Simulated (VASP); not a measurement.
Method: PBE GGA with D4 dispersion, VASP's PBE PAW potentials (set 64) (plane waves; VASP).

VASP ran on this input.

INCAR:
```
! general
SYSTEM  = Mo
PREC    = Accurate
ENCUT   = 520
LREAL   = F
LASPH   = T
ICHARG  = 11

! electronic loop
EDIFF   = 1E-7
NELM    = 100
ALGO    = Normal
LMAXMIX = 4

! smearing
ISMEAR  = 0
SIGMA   = 0.05

! functional
GGA     = PE
IVDW    = 13

! output
LWAVE   = F
LCHARG  = F
LORBIT  = 11
```

KPOINTS:
```
k-points along high-symmetry lines
15
Line-mode
Reciprocal
  0.000000   0.000000   0.000000 ! GAMMA
  0.500000  -0.500000   0.500000 ! H

  0.500000  -0.500000   0.500000 ! H
  0.000000   0.000000   0.500000 ! N

  0.000000   0.000000   0.500000 ! N
  0.000000   0.000000   0.000000 ! GAMMA

  0.000000   0.000000   0.000000 ! GAMMA
  0.250000   0.250000   0.250000 ! P

  0.250000   0.250000   0.250000 ! P
  0.500000  -0.500000   0.500000 ! H

  0.250000   0.250000   0.250000 ! P
  0.000000   0.000000   0.500000 ! N
```

**POSCAR**
```
Mo
1.5704340
 -0.9999999905   0.9999999905   0.9999999905
  0.9999999905  -0.9999999905   0.9999999905
  0.9999999905   0.9999999905  -0.9999999905
Mo
1
Cart
  0.0000000000   0.0000000000   0.0000000000
```

POTCAR, in this order: Mo_sv (PBE.64 set). Program: vasp_std. Read from the step before: CHGCAR.

What VASP printed:

File OUTCAR:
```
 ion  position               nearest neighbor table
   1  0.000  0.000  0.000-
  LATTYP: Found a body centered cubic cell.
 ALAT       =     3.1408679702
 Subroutine PRICEL returns:
 Original cell was already a primitive cell.
 Subroutine GETGRP returns: Found 48 space group operations
The static configuration has the point symmetry O_h .
The dynamic configuration has the point symmetry O_h .
 Subroutine INISYM returns: Found 48 space group operations
   k-points           NKPTS =     90   k-points in BZ     NKDIM =     90   number of bands    NBANDS=     11
   number of dos      NEDOS =    301   number of ions     NIONS =      1
   total plane-waves  NPLWV =   8000
   dimension x,y,z NGX =    20 NGY =   20 NGZ =   20
   dimension x,y,z NGXF=    40 NGYF=   40 NGZF=   40
   ions per type =               1
   PREC   = accura    normal or accurate (medium, high low for compatibility)
   ISTART =      0    job   : 0-new  1-cont  2-samecut
   ICHARG =     11    charge: 1-file 2-atom 10-const
   ISPIN  =      1    spin polarized calculation?
   LNONCOLLINEAR =      F non collinear calculations
   LSORBIT =      F    spin-orbit coupling
   INIWAV =      1    electr: 0-lowe 1-rand  2-diag
   ENCUT  =  520.0 eV  38.22 Ry    6.18 a.u.   5.06  5.06  5.06*2*pi/ulx,y,z
   NELM   =    100;   NELMIN=  2; NELMDL= -5     # of ELM steps
...
```

### OSZICAR
```
       N       E                     dE             d eps       ncg     rms          rms(c)
DAV:   1     0.923786927638E+02    0.92379E+02   -0.84166E+03  2007   0.131E+03
DAV:   2    -0.104342300617E+02   -0.10281E+03   -0.99245E+02  2154   0.343E+02
DAV:   3    -0.116854026536E+02   -0.12512E+01   -0.12429E+01  2193   0.380E+01
DAV:   4    -0.116888660810E+02   -0.34634E-02   -0.34628E-02  2210   0.241E+00
DAV:   5    -0.116888887287E+02   -0.22648E-04   -0.22647E-04  2263   0.180E-01
DAV:   6    -0.116888890327E+02   -0.30402E-06   -0.30406E-06  2213   0.186E-02
DAV:   7    -0.116888890391E+02   -0.63253E-08   -0.55906E-08  2042   0.206E-03
   1 F= -.12303166E+02 E0= -.12302983E+02  d E =-.366598E-03
```

### OUTCAR
```
 val. band max:       13.0740243610   @ k =   0.0000   0.0000   0.3929

 cond. band min:      13.1794737817   @ k =   0.1071  -0.1071   0.1071



 k-point     1 :       0.0000    0.0000    0.0000
  band No.  band energies     occupation
      1     -48.5541      2.00000
      2     -21.7988      2.00000
      3     -21.7988      2.00000
      4     -21.7988      2.00000
      5       5.4729      2.00000
      6      11.3513      2.00000
      7      11.3513      2.00000
      8      11.3513      2.00000
      9      14.4108      0.00000
     10      14.4108      0.00000
     11      27.5842      0.00000

 k-point     2 :       0.0357   -0.0357    0.0357
  band No.  band energies     occupation
      1     -48.5474      2.00000
      2     -21.8258      2.00000
      3     -21.8107      2.00000
      4     -21.8107      2.00000
      5       5.5880      2.00000
      6      11.3434      2.00000
      7      11.3434      2.00000
      8      11.4015      2.00000
      9      14.2555      0.00000
     10      14.4645      0.00000
     11      27.7207      0.00000

 k-point     3 :       0.0714   -0.0714    0.0714
  band No.  band energies     occupation
      1     -48.5277      2.00000
      2     -21.9028      2.00000
      3     -21.8460      2.00000
      4     -21.8460      2.00000
      5       5.9232      2.00000
      6      11.3285      2.00000
      7      11.3285      2.00000
      8      11.5509      2.00000
      9      13.8204      0.00000
     10      14.6204      0.00000
     11      28.1018      0.00000

 k-point     4 :       0.1071   -0.1071    0.1071
  band No.  band energies     occupation
      1     -48.4964      2.00000
      2     -22.0194      2.00000
      3     -21.9032      2.00000
      4     -21.9032      2.00000
      5       6.4482      2.00000
      6      11.3309      2.00000
      7      11.3309      2.00000
      8      11.7969      2.00000
      9      13.1795      0.11892
     10      14.8624      0.00000
...
```

The density is held fixed in this step, so its total energy and stress have no physical meaning. Mo is a metal: the printed band maximum and minimum are only levels on either side of the Fermi level at the sampled k-points, not the edges of a gap. The occupations, too, come from the k-points on these lines alone, not from a regular mesh.

The compound is Mo in the bcc structure. It was relaxed first.
